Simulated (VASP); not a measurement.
# Cr in VASP: single point with PBE

Aim: the single point of Cr with PBE.

Program: VASP 6.6.1. These are calculated values, not measurements. Logs are shortened: lines on timing, memory, paths and dates and some standing lists are left out, and cuts for length are marked.

**1. The cell of the first run**

The cell holds a wire or tube with vacuum around it, 1 atom: a = 12.000 Å, b = 12.000 Å, c = 2.058 Å, α = 90.00°, β = 90.00°, γ = 90.00°.

**2. Single point, PBE**

INCAR

```
ALGO     = Normal         # electronic algorithm
EDIFF    = 1E-6           # SCF threshold, eV
ENCUT    = 520            # plane-wave cutoff, eV
GGA      = PE             # functional
ISIF     = 2              # what is computed and relaxed
ISMEAR   = -1             # smearing method
LASPH    = True           # aspherical terms in the spheres
LCHARG   = True           # write CHGCAR
LELF     = True           # ELF
LREAL    = False          # projectors in reciprocal space
LVHAR    = True         
LWAVE    = False          # write WAVECAR
NBANDS   = 12             # bands
NELM     = 100            # most SCF steps
PREC     = Accurate       # precision mode
SIGMA    = 0.05           # smearing width, eV
```

KPOINTS

```
k-points
0
Gamma
  1 1 49
```

POSCAR

```
Cr
1.0
   12.0000000000      0.0000000000      0.0000000000
    0.0000000000     12.0000000000      0.0000000000
    0.0000000000      0.0000000000      2.0580400000
Cr
1
Direct
    0.5000000000      0.5000000000      0.0000000000
```

Potentials or basis: VASP PAW PBE potentials, release 64 (Cr_pv).

Started as:

```console
cat potpaw_PBE.64/Cr_pv/POTCAR > POTCAR
mpirun -np 1 vasp_std > vasp.out
```

OUTCAR:

```text
EDIFF = 1E-6
   ENCUT = 520
   GGA = PE
   ISIF = 2
   ISMEAR = -1
   LASPH = True
   LREAL = False
   NELM = 100
   PREC = Accurate

 ion  position               nearest neighbor table
   1  0.500  0.500  0.000-

  LATTYP: Found a simple tetragonal cell.
 ALAT       =    12.0000000000
 C/A-ratio  =     0.1715033333

  Lattice vectors:

 A1 = (  12.0000000000,   0.0000000000,   0.0000000000)
 A2 = (   0.0000000000,  12.0000000000,   0.0000000000)
 A3 = (   0.0000000000,   0.0000000000,   2.0580400000)

Analysis of symmetry for initial positions (statically):
=====================================================================
 Subroutine PRICEL returns:
 Original cell was already a primitive cell.

 Routine SETGRP: Setting up the symmetry group for a
 simple tetragonal supercell.

 Subroutine GETGRP returns: Found 16 space group operations
 (whereof 16 operations were pure point group operations)
 out of a pool of 16 trial point group operations.

The static configuration has the point symmetry D_4h.

Analysis of symmetry for dynamics (positions and initial velocities):
=====================================================================
 Subroutine PRICEL returns:
 Original cell was already a primitive cell.

 Routine SETGRP: Setting up the symmetry group for a
 simple tetragonal supercell.

 Subroutine GETGRP returns: Found 16 space group operations
 (whereof 16 operations were pure point group operations)
 out of a pool of 16 trial point group operations.

The dynamic configuration has the point symmetry D_4h.

 Subroutine INISYM returns: Found 16 space group operations
 (whereof 16 operations are pure point group operations),
 and found     1 'primitive' translations

----------------------------------------------------------------------------------------

                                     Primitive cell

  volume of cell :     296.3578

  direct lattice vectors                    reciprocal lattice vectors
    12.000000000  0.000000000  0.000000000     0.083333333  0.000000000  0.000000000
     0.000000000 12.000000000  0.000000000     0.000000000  0.083333333  0.000000000
     0.000000000  0.000000000  2.058040000     0.000000000  0.000000000  0.485899205

  length of vectors
    12.000000000 12.000000000  2.058040000     0.083333333  0.083333333  0.485899205

  position of ions in fractional coordinates (direct lattice)
     0.500000000  0.500000000  0.000000000

  ion indices of the primitive-cell ions
   primitive index   ion index
                 1           1

----------------------------------------------------------------------------------------

 KPOINTS: k-points

Automatic generation of k-mesh.
 Grid dimensions read from file:
 generate k-points for:    1    1   49

 Generating k-lattice:

  Cartesian coordinates                     Fractional coordinates (reciprocal lattice)
     0.083333333  0.000000000  0.000000000     1.000000000  0.000000000  0.000000000
     0.000000000  0.083333333  0.000000000     0.000000000  1.000000000  0.000000000
     0.000000000  0.000000000  0.009916310     0.000000000  0.000000000  0.020408163

  Length of vectors
     0.083333333  0.083333333  0.009916310

  Shift w.r.t. Gamma in fractional coordinates (k-lattice)
     0.000000000  0.000000000  0.000000000

 Subroutine IBZKPT returns following result:
 ===========================================

 Found     25 irreducible k-points:

 Following reciprocal coordinates:
            Coordinates               Weight
  0.000000  0.000000  0.000000      1.000000
  0.000000  0.000000  0.020408      2.000000
  0.000000  0.000000  0.040816      2.000000
  0.000000  0.000000  0.061224      2.000000
  0.000000  0.000000  0.081633      2.000000
  0.000000  0.000000  0.102041      2.000000
[... 16 lines left out ...]
  0.000000  0.000000  0.448980      2.000000
  0.000000  0.000000  0.469388      2.000000
   k-points           NKPTS =     25   k-points in BZ     NKDIM =     25   number of bands    NBANDS=     12
   number of dos      NEDOS =    301   number of ions     NIONS =      1
   total plane-waves  NPLWV = 129600
   dimension x,y,z NGX =    90 NGY =   90 NGZ =   16
   dimension x,y,z NGXF=   180 NGYF=  180 NGZF=   32
   ions per type =               1
   NGX,Y,Z   is equivalent  to a cutoff of  12.47, 12.47, 12.92 a.u.
   NGXF,Y,Z  is equivalent  to a cutoff of  24.94, 24.94, 25.85 a.u.
 SYSTEM =  unknown system
   PREC   = accura    normal or accurate (medium, high low for compatibility)
   ISTART =      0    job   : 0-new  1-cont  2-samecut
   ICHARG =      2    charge: 1-file 2-atom 10-const
   ISPIN  =      1    spin polarized calculation?
   LNONCOLLINEAR =      F non collinear calculations
   LSORBIT =      F    spin-orbit coupling
   LASPH  =      T    aspherical Exc in radial PAW
   ENCUT  =  520.0 eV  38.22 Ry    6.18 a.u.  22.31 22.31  3.83*2*pi/ulx,y,z
   NELM   =    100;   NELMIN=  2; NELMDL= -5     # of ELM steps
   EDIFF  = 0.1E-05   stopping-criterion for ELM
   LREAL  =      F    real-space projection
   EDIFFG = 0.1E-04   stopping-criterion for IOM
   NSW    =      0    number of steps for IOM
   IBRION =     -1    ionic relax: 0-MD 1-quasi-New 2-CG
   NFREE  =      0    steps in history (QN), initial steepest desc. (CG)
   ISIF   =      2    stress and relaxation
   ISYM   =      2    0-nonsym 1-usesym 2-fastsym
   POTIM  = 0.5000    time-step for ionic-motion
   TEBEG  =    0.0;   TEEND  =   0.0 temperature during run
   PSTRESS=    0.0 pullay stress
   NELECT =      12.0000    total number of electrons
   NUPDOWN=      -1.0000    fix difference up-down
   EMIN   =  10.00;   EMAX   =-10.00  energy-range for DOS
   EFERMI =   0.00;   METHOD = LEGACY
   ISMEAR =    -1;   SIGMA  =   0.05  broadening in eV -4-tet -1-fermi 0-gaus
   EFERMI_NEDOS =   21; number of points for ismear=-14 and -15
   IALGO  =     38    algorithm
   IMIX   =      4    mixing-type and parameters
     AMIX     =   0.40;   BMIX     =  1.00
     AMIX_MAG =   1.60;   BMIX_MAG =  1.00
  volume/ion in A,a.u.               =     296.36      1999.92
  Fermi-wavevector in a.u.,A,eV,Ry     =   0.562164  1.062336  4.299829  0.316029
  Thomas-Fermi vector in A             =   1.598768
   LORBIT       =      0    0 simple, 1 ext, 2 COOP (PROOUT), +10 PAW based schemes
   GGA     = PE    functional components
   LHFCALC =     F    Hartree Fock is set to
   AEXX    =    0.0000 exact exchange contribution
   IVDW    =     0    specifies the selected vdW correction
   LEPSILON=     F    determine dielectric tensor
   LRPA    =     F    only Hartree local field effects (RPA)
 non-spin polarized calculation
  energy-cutoff  :      520.00
  volume of cell :      296.36
 maximum number of plane-waves:      8064
 NGX is ok and might be reduce to    90
   NGX = 45   NGY = 45   NGZ =  7

 number of electron      12.0000000 magnetization

 Free energy of the ion-electron system (eV)
  ---------------------------------------------------
  ext. energy  EPLUGINS =         0.00000000
  ---------------------------------------------------
  free energy    TOTEN  =        -5.19207079 eV

  energy without entropy =       -5.16836844  energy(sigma->0) =       -5.18021961

 E-fermi :  -3.7343     XC(G=0):  -1.5694

 val. band max:       -3.7944873807   @ k =   0.0000   0.0000   0.2041
 cond. band min:      -3.7231515906   @ k =   0.0000   0.0000   0.2041
 fundamental gap:      0.0713357902
 Fermi energy:        -3.7342535348

 k-point     1 :       0.0000    0.0000    0.0000
  band No.  band energies     occupation
      1     -46.5702      2.00000
      2     -46.5702      2.00000
      3     -45.0547      2.00000
      4      -7.2069      2.00000
      5      -5.3356      2.00000
      6      -4.3300      1.99999
      7      -4.3300      1.99999
      8      -2.1374      0.00000
      9      -2.1374      0.00000
     10      -0.6632      0.00000
     11      -0.6632      0.00000
     12       0.2786      0.00000

 k-point     2 :       0.0000    0.0000    0.0204
  band No.  band energies     occupation
      1     -46.5687      2.00000
      2     -46.5687      2.00000
      3     -45.0668      2.00000
      4      -7.1775      2.00000
      5      -5.3235      2.00000
      6      -4.3241      1.99998
      7      -4.3240      1.99998
      8      -2.1513      0.00000
      9      -2.1513      0.00000
     10      -0.6638      0.00000
     11      -0.6638      0.00000
     12       0.2932      0.00000

 k-point     3 :       0.0000    0.0000    0.0408
  band No.  band energies     occupation
      1     -46.5643      2.00000
      2     -46.5643      2.00000
      3     -45.1027      2.00000
      4      -7.0895      2.00000
      5      -5.2872      2.00000
      6      -4.3062      1.99998
      7      -4.3062      1.99998
      8      -2.1949      0.00000
      9      -2.1949      0.00000
     10      -0.6616      0.00000
     11      -0.6616      0.00000
     12       0.3370      0.00000
[... 286 lines left out ...]
 k-point    23 :       0.0000    0.0000    0.4490
  band No.  band energies     occupation
      1     -47.6839      2.00000
      2     -46.2155      2.00000
      3     -46.2155      2.00000
      4      -6.0665      2.00000
      5      -6.0665      2.00000
      6      -2.7958      0.00000
      7      -2.7958      0.00000
      8      -1.3217      0.00000
      9       1.8376      0.00000
     10       4.4016      0.00000
     11       5.7375      0.00000
     12       5.7375      0.00000

 k-point    24 :       0.0000    0.0000    0.4694
  band No.  band energies     occupation
      1     -47.7244      2.00000
      2     -46.2094      2.00000
      3     -46.2094      2.00000
      4      -6.1212      2.00000
      5      -6.1212      2.00000
      6      -2.7680      0.00000
      7      -2.7680      0.00000
      8      -1.2217      0.00000
      9       2.1687      0.00000
     10       4.4013      0.00000
     11       6.3040      0.00000
     12       6.3040      0.00000

 [... further k-points ...]

------------------------ aborting loop because EDIFF is reached ----------------------------------------

  FORCE on cell =-STRESS in cart. coord.  units (eV):
  Direction    XX          YY          ZZ          XY          YZ          ZX
  --------------------------------------------------------------------------------------
  -------------------------------------------------------------------------------------
  Total       -0.0091605     -0.0091605     -2.8504903      0.0000000      0.0000000     -0.0000000
  in kB       -0.0495235     -0.0495235    -15.4103974      0.0000000      0.0000000     -0.0000000
  external PRESSURE =      -5.1698148 kB  Pullay stress =       0.0000000 kB

 VOLUME and BASIS-vectors are now :
 -----------------------------------------------------------------------------
  energy-cutoff  :      520.00
  volume of cell :      296.36
      direct lattice vectors                 reciprocal lattice vectors
    12.000000000  0.000000000  0.000000000     0.083333333  0.000000000  0.000000000
     0.000000000 12.000000000  0.000000000     0.000000000  0.083333333  0.000000000
     0.000000000  0.000000000  2.058040000     0.000000000  0.000000000  0.485899205

 POSITION                                       TOTAL-FORCE (eV/Angst)
 -----------------------------------------------------------------------------------
      6.00000      6.00000      0.00000         0.000000      0.000000      0.000000
 -----------------------------------------------------------------------------------
    total drift:                                0.000000     -0.000000     -0.000000

  FREE ENERGIE OF THE ION-ELECTRON SYSTEM (eV)
  ---------------------------------------------------
  free  energy   TOTEN  =        -5.1920707903 eV

  energy  without entropy=       -5.1683684366  energy(sigma->0) =       -5.18021961
```

It took 84 s on 1 thread of Intel Xeon Platinum 8259CL at 2.50GHz (Skylake/Cascade Lake), shared host; peak memory 0.38 GiB.

What came out:

```yaml
Free_energy: -5.1921 eV
Band_gap_on_the_k_mesh: zero (bands 6 and 7 overlap by 1.58 eV)
```

Caveat: the run has no spin polarisation.
